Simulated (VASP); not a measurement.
Data:

```xyz
2
Lattice="1.3300 -2.3036 0.0000 1.3300 2.3036 0.0000 0.0000 0.0000 4.9500" Properties=species:S:1:pos:R:3 pbc="T T T"
Zn     1.3300     0.7679     1.2375
Zn     1.3300    -0.7679     3.7125
```

The numbers are results of vdW-DF2, VASP's PBE PAW potentials (set 64) (plane waves; VASP), not measurements. Numerical set-up: 520 eV cut-off, 14×14×7 Γ-centred mesh, first-order Methfessel-Paxton smearing of 0.10 eV, potentials Zn.

Energy and stress use the plane-wave basis of the starting cell.

Problem. The ions, cell shape and volume are relaxed. Predict the relaxed structure.

Solution. 
```xyz
2
Lattice="1.3439 -2.3277 0.0000 1.3439 2.3277 0.0000 0.0000 0.0000 6.1369" Properties=species:S:1:pos:R:3 pbc="T T T"
Zn     1.3439     0.7759     1.5342
Zn     1.3439    -0.7759     4.6027
```
Space group P6_3/mmc (194), at a tolerance of 0.03 Å.

Problem. How do energy and volume change from the first to the last step?

Solution. The energy (σ→0) changes by -106.8 meV/atom and the volume by +26.6 %, in 14 ionic steps.

| step | E(σ→0) (eV) | max force (eV/Å) | pressure (GPa) | volume (Å³) |
|---|---|---|---|---|
| 1 | 4.9619 | 0.000 | 9.35 | 30.33 |
| 2 | 4.8335 | 0.000 | 2.07 | 34.39 |
| 3 | 4.8219 | 0.000 | 0.57 | 35.83 |
| 4 | 4.8206 | 0.000 | 0.11 | 36.42 |
| 5 | 4.8206 | 0.000 | -0.04 | 36.59 |
| 6 | 4.8167 | 0.000 | -0.12 | 36.66 |
| 7 | 4.8016 | 0.000 | -0.08 | 36.87 |
| 8 | 4.7708 | 0.000 | -0.18 | 37.19 |
| 9 | 4.7764 | 0.000 | 2.80 | 37.46 |
| 10 | 4.7510 | 0.000 | 0.79 | 37.38 |
| 11 | 4.7494 | 0.000 | -0.48 | 39.21 |
| 12 | 4.7484 | 0.000 | -0.13 | 38.46 |
| 13 | 4.7484 | 0.000 | 0.14 | 38.31 |
| 14 | 4.7484 | 0.000 | 0.04 | 38.39 |

The compound is Zn in the hcp structure. This run relaxes it. Symmetry was kept, so distortions that lower it aren't found.
